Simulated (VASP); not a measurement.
# Band gap of SnSe at several levels of theory, part 2 of 3

Aim: the gap of SnSe on one structure at many levels of theory. The starting structure is a cell with measured lattice constants from the literature and the atomic positions of a computed structure of the Materials Project. The atoms were first relaxed with LDA in that cell, in a run that isn't shown, and the relaxed structure is the one below. Meshes and data sets differ where the inputs say so.

VASP 6.6.1.

Results so far: LDA 0.465 eV; PBE 0.536 eV.

## Step 4: Bands with r2SCAN

Level of this step: r2SCAN; plane waves and PAW (Sn_d, Se) (VASP).

r2SCAN adds the kinetic-energy density, costs more than a GGA and is run with LASPH.

INCAR

```
SYSTEM = SnSe
PREC = Accurate
ENCUT = 350
EDIFF = 1E-06
NELM = 100
ISMEAR = 0
SIGMA = 0.03
LREAL = .FALSE.
ALGO = Normal
METAGGA = R2SCAN
LASPH = .TRUE.
NBANDS = 61
LORBIT = 11
LWAVE = .FALSE.
LCHARG = .FALSE.
KPAR = 8
```

POSCAR

```
SnSe
1.0
   11.5022000000      0.0000000000      0.0000000000
    0.0000000000      4.1540000000      0.0000000000
    0.0000000000      0.0000000000      4.4445000000
Sn Se
4 4
Direct
    0.1186512327      0.7500000000      0.1103472981
    0.3813487673      0.2500000000      0.6103472981
    0.8813487673      0.2500000000      0.8896527019
    0.6186512327      0.7500000000      0.3896527019
    0.8557343357      0.7500000000      0.4773046476
    0.3557343357      0.7500000000      0.0226953524
    0.6442656643      0.2500000000      0.9773046476
    0.1442656643      0.2500000000      0.5226953524
```

KPOINTS

```
Automatic mesh
0
Gamma
2 6 6
0 0 0
```

KPOINTS_OPT

```
Line mode
8
Line-mode
Reciprocal
  0.00000000   0.00000000   0.00000000 GAMMA
  0.00000000   0.50000000   0.00000000 X

  0.00000000   0.50000000   0.00000000 X
  0.00000000   0.50000000   0.50000000 S

  0.00000000   0.50000000   0.50000000 S
  0.00000000   0.00000000   0.50000000 Y

  0.00000000   0.00000000   0.50000000 Y
  0.00000000   0.00000000   0.00000000 GAMMA

  0.00000000   0.00000000   0.00000000 GAMMA
  0.50000000   0.00000000   0.00000000 Z

  0.50000000   0.00000000   0.00000000 Z
  0.50000000   0.50000000   0.00000000 U

  0.50000000   0.50000000   0.00000000 U
  0.50000000   0.50000000   0.50000000 R

  0.50000000   0.50000000   0.50000000 R
  0.50000000   0.00000000   0.50000000 T

  0.50000000   0.00000000   0.50000000 T
  0.50000000   0.00000000   0.00000000 Z

  0.00000000   0.00000000   0.50000000 Y
  0.50000000   0.00000000   0.50000000 T

  0.50000000   0.50000000   0.00000000 U
  0.00000000   0.50000000   0.00000000 X

  0.00000000   0.50000000   0.50000000 S
  0.50000000   0.50000000   0.50000000 R
```

Potentials, in the order of the species: Sn_d and Se (PBE family, release 64).

Started as:

```
mpirun -np 8 vasp_std
```

The program printed:

```text
[banner, memory and clock lines left out]
running    8 mpi-ranks, on    1 nodes
[...]
[... a notice as in an earlier step ...]

|                                                                             |
|               ----> ADVICE to this user running VASP <----                  |
|                                                                             |
|     You enforced a specific xc type in the INCAR file but a different       |
|     [... a line on the potential file left out ...]
|     I HOPE YOU KNOW WHAT YOU ARE DOING!                                     |
|                                                                             |

 LDA part: xc-table for (None), standard interpolation
 POSCAR, INCAR and KPOINTS ok, starting setup
[...]
entering main loop
       N       E                     dE             d eps       ncg     rms          rms(c)
DAV:   1     0.631663735154E+03    0.63166E+03   -0.29093E+04  4258   0.137E+03
DAV:   2    -0.381030348893E+02   -0.66977E+03   -0.63069E+03  3936   0.434E+02
[...]
DAV:  14    -0.159714954380E+03    0.10954E-05   -0.75921E-07  2332   0.653E-03    0.169E-03
DAV:  15    -0.159714954003E+03    0.37768E-06   -0.21436E-07  2357   0.257E-03
   1 F= -.15971495E+03 E0= -.15971495E+03  d E =-.609963E-16
 Start KPOINTS_OPT (optional k-point list driver)
k-point batch [1-32\96]
       N       E                     dE             ncg
DAV:   1     0.439229662855E+04   -0.37207E+05     4323
DAV:   2    -0.172630890649E+05   -0.21655E+05     3928
DAV:   3    -0.212688089515E+05   -0.40057E+04     4524
DAV:   4    -0.215042676050E+05   -0.23546E+03     4552
[...]
DAV:   8    -0.215103833031E+05   -0.77609E-04     5533
DAV:   9    -0.215103833042E+05   -0.10841E-05     2945
DAV:  10    -0.215103833044E+05   -0.26810E-06     2564
[...]
k-point batch [65-96\96]
       N       E                     dE             ncg
DAV:   1     0.459828773281E+04   -0.44072E+05     4408
DAV:   2    -0.172149543997E+05   -0.21813E+05     3976
DAV:   3    -0.212345153350E+05   -0.40196E+04     4536
DAV:   4    -0.214673689363E+05   -0.23285E+03     4552
[...]
DAV:   8    -0.214734677238E+05   -0.74833E-04     5591
DAV:   9    -0.214734677249E+05   -0.11379E-05     2890
DAV:  10    -0.214734677252E+05   -0.26509E-06     2609
```

Run time: 5.2 min. Hardware: 8 MPI ranks of AMD EPYC 7R43, shared host; peak memory 3.5 GiB; 42 min of CPU time.

From OUTCAR (step 4):

```text
  Total        1.8402577      1.4070919      2.0958287      0.0000000     -0.0000000      0.0000000
  in kB       13.8841374     10.6160444     15.8123363      0.0000000     -0.0000000      0.0000000
  external PRESSURE =      13.4375061 kB  Pullay stress =       0.0000000 kB

 POSITION                                       TOTAL-FORCE (eV/Angst)
 -----------------------------------------------------------------------------------
      1.36475      3.11550      0.49044         0.031750      0.000000      0.019538
      4.38635      1.03850      2.71269        -0.031750      0.000000      0.019538
     10.13745      1.03850      3.95406        -0.031750     -0.000000     -0.019538
      7.11585      3.11550      1.73181         0.031750      0.000000     -0.019538
      9.84283      3.11550      2.12138        -0.073449     -0.000000      0.059801
      4.09173      3.11550      0.10087        -0.073449     -0.000000     -0.059801
      7.41047      1.03850      4.34363         0.073449     -0.000000      0.059801
      1.65937      1.03850      2.32312         0.073449      0.000000     -0.059801
 -----------------------------------------------------------------------------------
    total drift:                                0.000000      0.000000     -0.000000

  FREE ENERGIE OF THE ION-ELECTRON SYSTEM (eV)
  ---------------------------------------------------
  free  energy   TOTEN  =      -159.7149540025 eV

  energy  without entropy=     -159.7149540025  energy(sigma->0) =     -159.71495400

[... 2 parts as in an earlier step ...]

[... 1 further part left out ...]
[key lines of the parts left out:]
E-fermi :   5.5580
```

r2SCAN gives a least gap of 0.830 eV, and a least direct gap of 1.015 eV. The least gap is +0.364 eV from that of LDA.

## Step 5: Bands with TB-mBJ

TB-mBJ is a local potential fitted to gaps: it costs far less than a hybrid but gives no energy. Its energies, forces and stress mean nothing.

Edit INCAR of step 4 so:

```diff
@@ -4,3 +4,3 @@
 EDIFF = 1E-06
-NELM = 100
+NELM = 150
 ISMEAR = 0
@@ -9,3 +9,3 @@
 ALGO = Normal
-METAGGA = R2SCAN
+METAGGA = MBJ
 LASPH = .TRUE.
```

POSCAR is that of step 4.

KPOINTS is that of step 4.

KPOINTS_OPT is that of step 4.

Started as:

```
mpirun -np 8 vasp_std
```

The program printed:

```text
[banner, memory and clock lines left out]
running    8 mpi-ranks, on    1 nodes
[...]
[... a notice as in an earlier step ...]

 [... a notice as in an earlier step ...]

 LDA part: xc-table for (None), standard interpolation
 POSCAR, INCAR and KPOINTS ok, starting setup
[...]
entering main loop
       N       E                     dE             d eps       ncg     rms          rms(c)
DAV:   1     0.243095006314E+04    0.24310E+04   -0.27895E+04  4188   0.131E+03
DAV:   2     0.179155732007E+04   -0.63939E+03   -0.60227E+03  3912   0.413E+02
DAV:   3     0.167444168411E+04   -0.11712E+03   -0.11216E+03  4562   0.151E+02
DAV:   4     0.166717396873E+04   -0.72677E+01   -0.71773E+01  4584   0.403E+01
[...]
DAV:  28     0.167330050658E+04    0.10057E-04   -0.14264E-09  2102   0.229E-04    0.260E-05
DAV:  29     0.167330051206E+04    0.54800E-05   -0.80042E-10  2087   0.149E-04    0.211E-05
DAV:  30     0.167330051217E+04    0.11267E-06   -0.48199E-10  2087   0.127E-04
   1 F= 0.16733005E+04 E0= 0.16733005E+04  d E =-.359038E-18
 Start KPOINTS_OPT (optional k-point list driver)
k-point batch [1-32\96]
       N       E                     dE             ncg
DAV:   1     0.434105165067E+04   -0.37258E+05     4360
DAV:   2    -0.166875033639E+05   -0.21029E+05     3920
DAV:   3    -0.205367345864E+05   -0.38492E+04     4544
DAV:   4    -0.207635622780E+05   -0.22683E+03     4563
[...]
DAV:   8    -0.207731173357E+05   -0.20187E-03     5691
DAV:   9    -0.207731173444E+05   -0.86618E-05     4080
DAV:  10    -0.207731173450E+05   -0.63563E-06     2694
[...]
k-point batch [65-96\96]
       N       E                     dE             ncg
DAV:   1     0.446460409060E+04   -0.44206E+05     4468
DAV:   2    -0.166494522370E+05   -0.21114E+05     3984
DAV:   3    -0.205047905789E+05   -0.38553E+04     4510
DAV:   4    -0.207282470885E+05   -0.22346E+03     4528
[...]
DAV:   8    -0.207378312479E+05   -0.20842E-03     5613
DAV:   9    -0.207378312566E+05   -0.86482E-05     4158
DAV:  10    -0.207378312572E+05   -0.64539E-06     2733
```

Wall time 2.5 min (8 MPI ranks); peak memory 3.7 GiB; 20 min of CPU time.

Parts of OUTCAR (step 5):

```text
  Total     -318.7365793   -316.2517890   -316.0471092      0.0000000      0.0000000      0.0000000
  in kB    -2404.7623967  -2386.0154737  -2384.4712319      0.0000000      0.0000000      0.0000000
  external PRESSURE =   -2391.7497008 kB  Pullay stress =       0.0000000 kB

 POSITION                                       TOTAL-FORCE (eV/Angst)
 -----------------------------------------------------------------------------------
      1.36475      3.11550      0.49044        -2.207925     -0.000000     -1.707382
      4.38635      1.03850      2.71269         2.207925      0.000000     -1.707382
     10.13745      1.03850      3.95406         2.207925      0.000000      1.707382
      7.11585      3.11550      1.73181        -2.207925     -0.000000      1.707382
      9.84283      3.11550      2.12138         0.046364     -0.000000     -0.088131
      4.09173      3.11550      0.10087         0.046364      0.000000      0.088131
      7.41047      1.03850      4.34363        -0.046364     -0.000000     -0.088131
      1.65937      1.03850      2.32312        -0.046364      0.000000      0.088131
 -----------------------------------------------------------------------------------
    total drift:                                0.000000      0.000000     -0.000000

  FREE ENERGIE OF THE ION-ELECTRON SYSTEM (eV)
  ---------------------------------------------------
  free  energy   TOTEN  =      1673.3005121748 eV

  energy  without entropy=     1673.3005121748  energy(sigma->0) =     1673.30051217

[... 2 parts as in an earlier step ...]

[... 1 further part left out ...]
[key lines of the parts left out:]
E-fermi :   5.7230
```

The log as kept lacks single lines of electronic cycles.

TB-mBJ gives a least gap of 0.930 eV, and a least direct gap of 1.054 eV. The least gap is +0.465 eV from that of LDA.

## Step 6: Bands with LDA + spin-orbit coupling

Spin-orbit coupling is switched on in this step. This run uses a 2×4×4 mesh.

INCAR

```
SYSTEM = SnSe
PREC = Accurate
ENCUT = 350
EDIFF = 1E-06
NELM = 100
ISMEAR = 0
SIGMA = 0.03
LREAL = .FALSE.
ALGO = Normal
GGA = CA
LNONCOLLINEAR = .TRUE.
MAGMOM = 0 0 0 0 0 0 0 0 0 0 0 0 0 0 0 0 0 0 0 0 0 0 0 0
NBANDS = 98
GGA_COMPAT = .FALSE.
LASPH = .TRUE.
LSORBIT = .TRUE.
LORBIT = 11
LWAVE = .FALSE.
LCHARG = .FALSE.
KPAR = 4
NCORE = 2
```

POSCAR is that of step 5.

KPOINTS

```
Automatic mesh
0
Gamma
2 4 4
0 0 0
```

KPOINTS_OPT is that of step 5.

Potentials, in the order of the species: Sn_d and Se (LDA family, release 64).

Started as:

```
mpirun -np 8 vasp_ncl
```

The program printed:

```text
[banner, memory and clock lines left out]
running    8 mpi-ranks, on    1 nodes
[...]
LDA part: xc-table for (Slater(with rela. corr.)+CA(PZ))
 , standard interpolation
 POSCAR, INCAR and KPOINTS ok, starting setup
[...]
entering main loop
       N       E                     dE             d eps       ncg     rms          rms(c)
DAV:   1     0.874882991563E+03    0.87488E+03   -0.27945E+04  3592   0.168E+03
DAV:   2     0.133360139147E+03   -0.74152E+03   -0.72034E+03  3552   0.508E+02
DAV:   3    -0.242298390232E+02   -0.15759E+03   -0.14850E+03  4092   0.203E+02
DAV:   4    -0.384253135694E+02   -0.14195E+02   -0.13815E+02  4142   0.619E+01
[...]
DAV:  11    -0.382527182957E+02    0.15507E-04   -0.33321E-04  4652   0.102E-01    0.222E-02
DAV:  12    -0.382527202561E+02   -0.19604E-05   -0.26688E-05  4470   0.248E-02    0.127E-02
DAV:  13    -0.382527196651E+02    0.59104E-06   -0.69430E-06  3504   0.103E-02
   1 F= -.38252720E+02 E0= -.38252720E+02  d E =-.185034E-15  mag=    -0.0000     0.0000     0.0000
 Start KPOINTS_OPT (optional k-point list driver)
k-point batch [1-18\96]
       N       E                     dE             ncg
DAV:   1     0.487124779819E+04   -0.19855E+05     3648
DAV:   2    -0.843519183821E+04   -0.13306E+05     3560
DAV:   3    -0.111968713573E+05   -0.27617E+04     4066
DAV:   4    -0.114451173851E+05   -0.24825E+03     4118
[...]
DAV:   8    -0.114555898827E+05   -0.34238E-03     5204
DAV:   9    -0.114555898896E+05   -0.68744E-05     3232
DAV:  10    -0.114555898901E+05   -0.54068E-06     2686
[...]
k-point batch [91-96\96]
       N       E                     dE             ncg
DAV:   1     0.214585027335E+05   -0.11186E+05     1224
DAV:   2     0.169796785067E+05   -0.44788E+04     1224
DAV:   3     0.160934574488E+05   -0.88622E+03     1366
DAV:   4     0.160243087924E+05   -0.69149E+02     1368
[...]
DAV:   8     0.160217439483E+05   -0.12964E-03     1640
DAV:   9     0.160217439451E+05   -0.31773E-05     1160
DAV:  10     0.160217439450E+05   -0.99441E-07      800
```

The job ended after 4.4 min (8 MPI ranks; peak memory 3.5 GiB).

OUTCAR, selected parts (step 6):

```text
  Total       -2.0915835     -2.6603374     -3.1295168      0.0000000      0.0000000      0.0000000
  in kB      -15.7803076    -20.0713689    -23.6111722      0.0000000      0.0000000      0.0000000
  external PRESSURE =     -19.8209496 kB  Pullay stress =       0.0000000 kB

 POSITION                                       TOTAL-FORCE (eV/Angst)
 -----------------------------------------------------------------------------------
      1.36475      3.11550      0.49044         0.033330     -0.000000      0.005752
      4.38635      1.03850      2.71269        -0.033330      0.000000      0.005752
     10.13745      1.03850      3.95406        -0.033330      0.000000     -0.005752
      7.11585      3.11550      1.73181         0.033330     -0.000000     -0.005752
      9.84283      3.11550      2.12138         0.016234      0.000000      0.006317
      4.09173      3.11550      0.10087         0.016234     -0.000000     -0.006317
      7.41047      1.03850      4.34363        -0.016234      0.000000      0.006317
      1.65937      1.03850      2.32312        -0.016234     -0.000000     -0.006317
 -----------------------------------------------------------------------------------
    total drift:                                0.000000      0.000000      0.000000

  FREE ENERGIE OF THE ION-ELECTRON SYSTEM (eV)
  ---------------------------------------------------
  free  energy   TOTEN  =       -38.2527196651 eV

  energy  without entropy=      -38.2527196651  energy(sigma->0) =      -38.25271967

 magnetization (x)
# of ion       s       p       d       tot
------------------------------------------
    1        0.000   0.000   0.000   0.000
    2        0.000   0.000   0.000   0.000
    3        0.000   0.000   0.000   0.000
    4        0.000   0.000   0.000   0.000
    5        0.000   0.000   0.000   0.000
    6        0.000   0.000   0.000   0.000
    7        0.000   0.000   0.000   0.000
    8        0.000   0.000   0.000   0.000
--------------------------------------------------
tot          0.000   0.000   0.000   0.000

 magnetization (y)
# of ion       s       p       d       tot
------------------------------------------
    1       -0.000  -0.000  -0.000  -0.000
    2        0.000   0.000   0.000   0.000
    3       -0.000  -0.000  -0.000  -0.000
    4        0.000   0.000   0.000   0.000
    5        0.000   0.000  -0.000   0.000
    6       -0.000  -0.000   0.000  -0.000
    7       -0.000  -0.000   0.000  -0.000
    8        0.000   0.000  -0.000   0.000
--------------------------------------------------
tot          0.000   0.000   0.000   0.000

 magnetization (z)
# of ion       s       p       d       tot
------------------------------------------
    1        0.000   0.000   0.000   0.000
    2        0.000   0.000   0.000   0.000
    3        0.000   0.000   0.000   0.000
    4        0.000   0.000   0.000   0.000
    5        0.000   0.000   0.000   0.000
    6        0.000   0.000   0.000   0.000
    7        0.000   0.000   0.000   0.000
    8        0.000   0.000   0.000   0.000
--------------------------------------------------
tot          0.000   0.000   0.000   0.000

[... 1 part as in an earlier step ...]

[... 2 further parts left out ...]
[key lines of the parts left out:]
E-fermi :   5.2724
```

LDA + spin-orbit coupling gives a least gap of 0.522 eV, and a least direct gap of 0.727 eV. The least gap is +0.057 eV from that of LDA, on another mesh, which alone can move a gap by some hundredths of an eV.

(Continued in part 3 of 3.)

[Lines on the potential files, build, host, timing and source positions are cut from VASP's logs without a mark.]

[Logs are printed without paths, hosts, clocks, repeated set-up lines and the standing remarks that a program may print on its own settings, such as how far it seeks lower states.]

[Hosts, paths, dates, database ids (printed as entryN), source tags and the programs' standing remarks are cut or masked in the printed files.]
